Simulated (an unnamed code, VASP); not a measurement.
# Al26CoN27 (Co_Al): VASP beside the unnamed code, part 2 of 2

Aim: how closely do two programs agree when they are given the same cell, functional and k mesh? Of the first pair: The structure shown is the start of the unnamed-code relaxation below; VASP solves that cell, so the two are compared at the walk's first step.

VASP 6.6.1 and the unnamed code.

So far: Starting point; the unnamed code: relaxation, r2SCAN.

## (3) VASP: single point, r2SCAN, start cell, pair 1

Level of this step: r2SCAN, spin-polarised from a ferromagnetic start; plane waves and PAW (Al, N, Co) (VASP).

The same cell, functional and mesh now go to VASP, with its own data sets.

Lines of VASP's logs that name or quote its potential files are left out.

The input, INCAR:

```
SYSTEM = Al26CoN27
PREC = Accurate
ENCUT = 580
EDIFF = 1E-06
NELM = 200
ISMEAR = 0
SIGMA = 0.01
LREAL = Auto
ALGO = Normal
METAGGA = R2SCAN
LASPH = .TRUE.
NELECT = 221
NBANDS = 152
ISPIN = 2
MAGMOM = 0 0 0 0 0 0 0 0 0 -0 0 0 0 0 0 0 0 0 0 0 0 -0 -0 0 -0 0 -0 0 0 0 0 -0 0 -0 -0.01 0.03 0 0.01 0 0 0.12 0.01 0.12 0.18 -0 -0 -0.02 -0 0 0 -0.02 0 0.01 2.11
LMAXMIX = 4
LORBIT = 11
LWAVE = .FALSE.
LCHARG = .FALSE.
ISIF = 2
ISYM = 0
NUPDOWN = 3
GGA_COMPAT = .FALSE.
LMIXTAU = .TRUE.
NCORE = 2
```

The input, POSCAR:

```
Al26CoN27
1.0
    0.0000000000      6.5541898631      6.5541898631
    6.5541898631      0.0000000000      6.5541898631
    6.5541898631      6.5541898631      0.0000000000
Al N Co
26 27 1
Direct
    0.9938564490      0.0042275248      0.0015690726
    0.0000185378      0.9957417315      0.3315113760
    0.0051679919      0.0021555677      0.6631182634
    0.0062556931      0.3301831417      0.9969779637
    0.0061148671      0.3313393486      0.3333147262
    0.9973958643      0.3395420405      0.6630796621
    0.0013382279      0.6618462526      0.0054226382
    0.9951077096      0.6701679524      0.3372720422
    0.0017282838      0.6692316811      0.6689593362
    0.3280302440      0.0052762432      0.0010706892
    0.3382312759      0.0022077481      0.3283508786
    0.3327537111      0.9978023218      0.6630967504
    0.3361847987      0.3378724215      0.9973421582
    0.3292006404      0.3379997446      0.3299680884
    0.3279896593      0.3373220102      0.6698753914
    0.3396657019      0.6663285000      0.9969063301
    0.3328268704      0.6716246541      0.3345318866
    0.6604641596      0.0015052204      0.0041415492
    0.6706057639      0.9971600609      0.3369076188
    0.6703660699      0.9976133587      0.6616540855
    0.6645630644      0.3392055382      0.9956469830
    0.6707091329      0.3356614694      0.3329891330
    0.6681474891      0.3385912746      0.6649785238
    0.6691027559      0.6681067518      0.9934425915
    0.6619194882      0.6724275757      0.3338163901
    0.6607162884      0.6701519321      0.6698490724
    0.0784879613      0.0891214646      0.0822400649
    0.0839273826      0.0771800956      0.4209510340
    0.0813224840      0.0899368209      0.7477236855
    0.0815778168      0.4134061656      0.0898354354
    0.0834741610      0.4119824961      0.4225380341
    0.0844992305      0.4145581768      0.7453748064
    0.0801093668      0.7565052438      0.0814675820
    0.0883643916      0.7502802181      0.4109530020
    0.0772309028      0.7540578017      0.7499267038
    0.4121165325      0.0893404085      0.0830218549
    0.4212870023      0.0835103974      0.4107105617
    0.4223534194      0.0826604830      0.7500262584
    0.4177855017      0.4103388147      0.0846460831
    0.4158136333      0.4207684790      0.4108371219
    0.4164559705      0.4124721066      0.7482748597
    0.4146338536      0.7469315205      0.0898612967
    0.4202562876      0.7462595076      0.4206987526
    0.4194564939      0.7545476410      0.7451449534
    0.7502535176      0.0884960631      0.0835244342
    0.7550642571      0.0779001693      0.4180682216
    0.7516233284      0.0879232998      0.7496494765
    0.7526424475      0.4129014503      0.0796280716
    0.7495110155      0.4203641575      0.4106386230
    0.7561701909      0.4165466758      0.7479256937
    0.7468720929      0.7548231900      0.0790423395
    0.7546581047      0.7491918304      0.4109710821
    0.7549209137      0.7442095975      0.7502411591
    0.3334516616      0.6681160588      0.6606457229
```

The input, KPOINTS:

```
Points of the shifted mesh
1
Reciprocal
 0.2500000000  0.2500000000  0.2500000000 1
```

The projector-augmented-wave data sets are Al, N and Co (PBE family, release 64).

Run with:

```bash
$ mpirun -np 8 vasp_std
```

Numbers of over 12 decimals in the logs are rounded to 6 here.

The program printed:

```text
[banner, memory and clock lines left out]
running    8 mpi-ranks, on    1 nodes
[...]
|                                                                             |
|               ----> ADVICE to this user running VASP <----                  |
|                                                                             |
|     You enforced a specific xc type in the INCAR file but a different       |
|     [... a line on the potential file left out ...]
|     I HOPE YOU KNOW WHAT YOU ARE DOING!                                     |
|                                                                             |

 LDA part: xc-table for (None), standard interpolation
 POSCAR, INCAR and KPOINTS ok, starting setup
[...]
entering main loop
       N       E                     dE             d eps       ncg     rms          rms(c)
DAV:   1     0.105781456370E+04    0.10578E+04   -0.11066E+05   608   0.150E+03
DAV:   2    -0.504120314745E+03   -0.15619E+04   -0.14814E+04   736   0.316E+02
DAV:   3    -0.648379777839E+03   -0.14426E+03   -0.14027E+03   720   0.108E+02
DAV:   4    -0.652709422202E+03   -0.43296E+01   -0.42721E+01   736   0.214E+01
DAV:   5    -0.652882798575E+03   -0.17338E+00   -0.17314E+00   784   0.369E+00BRMIX: very serious problems
 the old and the new charge density differ
 old charge density:   222.00000 new  221.00000
    0.593E+01
DAV:   6    -0.604244830709E+03    0.48638E+02   -0.36873E+02   832   0.974E+01    0.140E+02
DAV:   7    -0.562296927979E+03    0.41948E+02   -0.16166E+02   728   0.383E+01    0.542E+01
DAV:   8    -0.530721406223E+03    0.31576E+02   -0.73712E+01   800   0.816E+01    0.264E+01
DAV:   9    -0.522003238203E+03    0.87182E+01   -0.16085E+01   888   0.221E+01    0.140E+01
[...]
DAV:  30    -0.522130604494E+03   -0.16436E-05   -0.64329E-06   640   0.113E-02    0.104E-02
DAV:  31    -0.522130605625E+03   -0.11313E-05   -0.77663E-06   640   0.128E-02    0.614E-03
DAV:  32    -0.522130606109E+03   -0.48369E-06   -0.25024E-06   456   0.735E-03
   1 F= -.52213061E+03 E0= -.52213061E+03  d E =-.887775E-14  mag=     3.0000
```

OUTCAR, selected parts (step 3):

```text
  FREE ENERGIE OF THE ION-ELECTRON SYSTEM (eV)
  ---------------------------------------------------
  free  energy   TOTEN  =      -522.1306061088 eV

  energy  without entropy=     -522.1306061088  energy(sigma->0) =     -522.13060611

 magnetization (x)
# of ion       s       p       d       tot
------------------------------------------
    1        0.000   0.000   0.000   0.000
    2        0.000   0.000   0.000   0.000
    3        0.001   0.000   0.000   0.002
    4        0.000   0.000   0.000   0.000
    5       -0.000   0.000   0.000   0.000
    6        0.000   0.000   0.000   0.000
    7        0.000   0.001   0.000   0.001
    8       -0.000   0.000   0.000   0.000
    9        0.003   0.006   0.000   0.009
   10        0.000   0.000   0.000   0.000
   11        0.001   0.004   0.000   0.005
   12        0.000   0.000   0.000   0.000
   13        0.002   0.004   0.000   0.006
[...]
--------------------------------------------------
tot          0.063   0.431   2.269   2.763
```

The cell holds one magnetic atom, so no antiferromagnetic order fits into it. The cell is charged against a uniform background.

The run ends at a pressure of -1.92 GPa, with forces up to 2.6 eV/Å.

## (4) Comparison

Known differences besides the potentials themselves: VASP starts from the moments at which the unnamed code ended; VASP keeps PBE cores, the unnamed code makes them for the functional; fixed occupations in the unnamed code, narrow Gaussian smearing in VASP; the cutoff is 500 eV in the unnamed code and 580 eV in VASP (PREC = Accurate, projectors in real space). Total energies have different zeros and are not compared.

Forces on 10 of the 54 atoms, those with the largest forces and the largest differences (eV/Å; atoms numbered as in POSCAR):

```
atom         unnamed x, y, z            VASP x, y, z
 Al9  -1.948, -1.045, -0.890  -1.949, -1.047, -0.890
Al12    1.358, -0.674, 1.293    1.352, -0.676, 1.292
Al15  -2.352, -0.983, -0.274  -2.353, -0.977, -0.265
Al17  -1.368, -0.183, -1.101  -1.359, -0.173, -1.108
Al25    -1.717, 1.051, 0.869    -1.708, 1.060, 0.861
Al26    -1.833, 0.718, 1.054    -1.839, 0.718, 1.044
 N35    -0.065, 1.594, 0.115    -0.033, 1.552, 0.091
 N41     1.145, 0.280, 0.653     1.120, 0.319, 0.631
 N43    0.282, -1.190, 0.317    0.259, -1.250, 0.354
 N50   1.056, -1.570, -0.588   1.058, -1.570, -0.590
```

The forces differ by 11 meV/Å r.m.s., which is 1.4 % of the r.m.s. force of 0.806 eV/Å (both taken over all components). Moments aren't recorded for both runs of this pair, so they may hold unlike magnetic states. The cell carries a charge of +1 e against a uniform background, so its pressure also hangs on how the neutralising background is counted, and in a defect's cell a gap may be the spacing between its levels.

## (5) the unnamed code: relaxation, r2SCAN

This run makes the geometry at which the two programs are then compared.

The structure compared here is the end of the unnamed-code relaxation.

This is the run of step 2 again, met here at its other cell.

## (6) VASP: single point, r2SCAN, relaxed atoms in a fixed cell, pair 2

The same cell, functional and mesh now go to VASP, with its own data sets.

INCAR is that of step 3.

The input, POSCAR:

```
Al26CoN27
1.0
    0.0000000000      6.5541898600      6.5541898600
    6.5541898600      0.0000000000      6.5541898600
    6.5541898600      6.5541898600      0.0000000000
Al N Co
26 27 1
Direct
    0.0007147566      0.0008335219      0.9989321329
    0.9998110845      0.0015465457      0.3313996819
    0.0018726208      0.0057556468      0.6615539488
    0.9998063663      0.3332759749      0.9996266170
    0.9997020213      0.3345989465      0.3326898894
    0.0001990090      0.3340667707      0.6656783484
    0.0018381439      0.6634716506      0.0038636787
    0.0002409013      0.6676116598      0.3321575260
    0.9995429015      0.6649605242      0.6630627834
    0.3336005273      0.0006680490      0.9987396067
    0.3323622616      0.0054606069      0.3310741412
    0.3337939499      0.0035762122      0.6633202834
    0.3323310306      0.3329976551      0.0035409291
    0.3333874169      0.3346029485      0.3326187025
    0.3310673642      0.3335231475      0.6648993968
    0.3338145624      0.6652724923      0.0015741957
    0.3311261685      0.6668775160      0.3315990148
    0.6677145330      0.0013252538      0.9993145775
    0.6674059268      0.0019304112      0.3316926840
    0.6670777789      0.0013447341      0.6645238399
    0.6674292347      0.3336150607      0.9999567839
    0.6664949275      0.3343761866      0.3324168282
    0.6697353721      0.3353691091      0.6649029002
    0.6670768779      0.6664858605      0.9993495275
    0.6697651048      0.6669197695      0.3333280364
    0.6695859134      0.6668449338      0.6648507047
    0.0844119521      0.0840266576      0.0821429096
    0.0839080083      0.0851597087      0.4146535087
    0.0846217463      0.0840000826      0.7487215510
    0.0839022766      0.4165616422      0.0832150315
    0.0833490578      0.4179633748      0.4160079744
    0.0829777614      0.4174202311      0.7496318090
    0.0846547320      0.7506210954      0.0820594553
    0.0830100065      0.7515476973      0.4155248914
    0.0846286743      0.7499342139      0.7480427992
    0.4181728461      0.0839059859      0.0819598842
    0.4175305007      0.0851139197      0.4150758083
    0.4176119008      0.0843862817      0.7488386909
    0.4175456523      0.4170307167      0.0831041270
    0.4164816445      0.4183618808      0.4164156705
    0.4143982557      0.4166681755      0.7515562676
    0.4176280229      0.7507745841      0.0824153311
    0.4145079132      0.7535271160      0.4146344027
    0.4171166404      0.7518299177      0.7498038002
    0.7513198387      0.0841800320      0.0822413144
    0.7504985057      0.0850167728      0.4157186805
    0.7511264609      0.0842393609      0.7489579839
    0.7504991826      0.4176668949      0.0830456482
    0.7492258363      0.4186386440      0.4166655134
    0.7502897953      0.4181765440      0.7498147169
    0.7511519399      0.7509394787      0.0822237581
    0.7503320441      0.7517860164      0.4161927027
    0.7507406857      0.7514307561      0.7494418136
    0.3336424139      0.6674034538      0.6655873379
```

KPOINTS is that of step 3.

Run with:

```bash
$ mpirun -np 8 vasp_std
```

The program printed:

```text
[banner, memory and clock lines left out]
running    8 mpi-ranks, on    1 nodes
[...]
[... a notice as in an earlier step ...]

 LDA part: xc-table for (None), standard interpolation
 POSCAR, INCAR and KPOINTS ok, starting setup
[...]
entering main loop
       N       E                     dE             d eps       ncg     rms          rms(c)
DAV:   1     0.105754092898E+04    0.10575E+04   -0.11062E+05   608   0.150E+03
DAV:   2    -0.503698577614E+03   -0.15612E+04   -0.14818E+04   728   0.316E+02
DAV:   3    -0.648788771646E+03   -0.14509E+03   -0.14081E+03   712   0.109E+02
DAV:   4    -0.653267947347E+03   -0.44792E+01   -0.43963E+01   736   0.216E+01
DAV:   5    -0.653438249593E+03   -0.17030E+00   -0.16982E+00   800   0.370E+00BRMIX: very serious problems
 the old and the new charge density differ
 old charge density:   222.00000 new  221.00000
    0.592E+01
DAV:   6    -0.604475875458E+03    0.48962E+02   -0.36218E+02   776   0.858E+01    0.139E+02
DAV:   7    -0.562185034839E+03    0.42291E+02   -0.14987E+02   752   0.380E+01    0.509E+01
DAV:   8    -0.530035997205E+03    0.32149E+02   -0.69919E+01   792   0.714E+01    0.256E+01
DAV:   9    -0.523451919571E+03    0.65841E+01   -0.11899E+01   888   0.181E+01    0.126E+01
[...]
DAV:  20    -0.523892551853E+03   -0.68550E-05   -0.81533E-05   872   0.288E-02    0.587E-02
DAV:  21    -0.523892556929E+03   -0.50754E-05   -0.23362E-05   776   0.206E-02    0.576E-02
DAV:  22    -0.523892557049E+03   -0.12088E-06   -0.94170E-06   656   0.158E-02
   1 F= -.52389256E+03 E0= -.52389256E+03  d E =-.387228E-23  mag=     3.0000
```

Hardware: 8 MPI ranks of AMD EPYC 7R43 (Zen 3), shared host.

Parts of OUTCAR (step 6):

```text
  FREE ENERGIE OF THE ION-ELECTRON SYSTEM (eV)
  ---------------------------------------------------
  free  energy   TOTEN  =      -523.8925570495 eV

  energy  without entropy=     -523.8925570495  energy(sigma->0) =     -523.89255705

 magnetization (x)
# of ion       s       p       d       tot
------------------------------------------
    1        0.000  -0.000   0.000  -0.000
    2        0.000  -0.000   0.000   0.000
    3        0.001   0.001   0.000   0.002
    4        0.000  -0.000   0.000   0.000
    5       -0.000   0.000   0.000   0.000
    6       -0.000   0.000   0.000   0.000
    7        0.001   0.001   0.000   0.002
    8       -0.000   0.000   0.000   0.000
    9        0.003   0.006   0.000   0.009
   10       -0.000  -0.000   0.000  -0.000
   11        0.001   0.004   0.000   0.005
   12        0.000   0.001   0.000   0.001
   13        0.001   0.004   0.000   0.005
[...]
--------------------------------------------------
tot          0.061   0.512   2.158   2.731
```

The run ends at a pressure of -2.71 GPa, with forces up to 0.094 eV/Å.

## (7) Differences

What differs besides the data sets and the points named for the pairs above, as far as they apply: site moments are counted in spheres of each program's own size. Total energies have different zeros and are not compared.

Compared:

```
                             quantity  unnamed  VASP  difference
total moment, fixed by the input (μB)    3.00  3.00        0.00
                  moment on Co54 (μB)    2.11  2.26       -0.15
                   moment on N44 (μB)    0.18  0.18       +0.01
                   moment on N43 (μB)    0.12  0.12       +0.01
                   moment on N41 (μB)    0.12  0.12       +0.01
```

The largest component of a force difference here is 52 meV/Å. VASP's last cycles still show a density residual of 6e-03, so its state may not be settled. The cell carries a charge of +1 e against a uniform background, so its pressure also hangs on how the neutralising background is counted, and in a defect's cell a gap may be the spacing between its levels.

## (8) Results

* r.m.s. force difference (single point, r2SCAN, start cell, pair 1): 1.4 % of the r.m.s. force
* difference in moment on Co54 (single point, r2SCAN, relaxed atoms in a fixed cell, pair 2): -0.15 μB
* r.m.s. force difference (single point, r2SCAN, relaxed atoms in a fixed cell, pair 2): 11 meV/Å

What this shows: The r.m.s. force difference is 11 meV/Å (single point, r2SCAN, relaxed atoms in a fixed cell, pair 2), at about the 12 meV/Å picked in this series as the mark of a large difference. The data sets hold unlike numbers of valence electrons (229 in the unnamed code and 221 in VASP), so part of the differences may come from the potentials. How closely two codes agree says nothing of how well the functional describes the real material.

[Lines on the potential files, build, host, timing and source positions are cut from VASP's logs without a mark.]

[Logs are printed without paths, hosts, clocks, repeated set-up lines and the standing remarks that a program may print on its own settings, such as how far it seeks lower states.]

[Hosts, paths, dates, database ids (printed as entryN), source tags and the programs' standing remarks are cut or masked in the printed files.]

[VASP runs that did not converge can be left out without a line of their own.]
